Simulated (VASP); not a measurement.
Collinear spin orders of Co (space group P6_3/mmc), each at the geometry relaxed in the ferromagnetic state (one order's cell is shown).

Input:

```
Co
1.0
    2.46267     0.00000     0.00000
   -1.23134     2.13274     0.00000
    0.00000     0.00000     4.01475
Co
2
Cartesian
  0.00000   1.42183   1.00369
  1.23134   0.71091   3.01106
```

Computed with r2SCAN meta-GGA, VASP's PBE PAW potentials (set 64) (plane waves; VASP). Settings: 400 eV cut-off, 18×18×10 Γ-centred mesh, Gaussian smearing of 0.050 eV, potentials Co.

The cells have different k-meshes, which leaves a few meV/atom of noise. The run has a spin-polarised start.

Task: Which of these orders lies lowest, and by how much: moments alternating along a3 (doubled cell); ferromagnetic; moments of sites 2 reversed; moments alternating along a1 (doubled cell)?

Result: The order «ferromagnetic» lies lowest, by 172.4 meV/atom.
```
order                                        energy over the lowest (meV/atom)  largest site moment (μB)
-------------------------------------------  ---------------------------------  ------------------------
moments alternating along a3 (doubled cell)                              172.4                      1.77
ferromagnetic                                                              0.0                      1.80
moments of sites 2 reversed                                              307.6                      1.72
moments alternating along a1 (doubled cell)                              322.1                      1.65
```

The structure comes from a computed database's Co entry (P6_3/mmc); how it stands against other phases isn't given here. It was relaxed first.
